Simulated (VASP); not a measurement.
A run of VASP 6.6.1 is set up as follows.

Contents of INCAR:

```
SYSTEM = BiP
PREC = Accurate
ENCUT = 520
EDIFF = 1E-6
ISMEAR = -1
SIGMA = 0.02
LREAL = .False.
LASPH = .True.
NELM = 100
ALGO = Fast
ISIF = 2
LWAVE = .False.
LCHARG = .False.
LDIPOL = .True.
IDIPOL = 3
DIPOL = 0.5 0.5 0.500
GGA = PE
NBANDS = 17
```

The input KPOINTS:

```
Automatic mesh
0
Gamma
  12 12 1
  0 0 0
```

POSCAR

```
BiP
1.0
    3.8798743863      0.0000000000      0.0000000000
   -1.9399371932      3.3600697820      0.0000000000
    0.0000000000      0.0000000000     17.4754000000
P Bi
1 1
Direct
    0.3333333333      0.6666666667      0.4577856401
    0.6666666667      0.3333333333      0.5422143599
```

Potentials or basis: VASP PAW PBE potentials, release 64 (P, Bi_d).

Command:

```bash
$ cat potpaw_PBE.64/P/POTCAR potpaw_PBE.64/Bi_d/POTCAR > POTCAR
$ mpirun -np 1 vasp_std > vasp.out
```

Estimate the largest force.

0.003 eV/Å.

What does it give for the band gap on the k mesh?

1.45 eV, direct.

Forces in eV/Å, atoms in the order of the input:
```
P    0.000  0.000  0.003
Bi   0.000  0.000 -0.003
```

Caveat: spin-orbit coupling is left out, which as a rule narrows the gap of such compounds by several tenths of an eV. A hybrid or GW would open this gap; PBE tends to underestimate it.

Timing: the PBE single point behind this (2 atoms in its input) took 62 s on one MPI rank of Intel Xeon 6975P-C (Granite Rapids). The host was shared with other jobs.
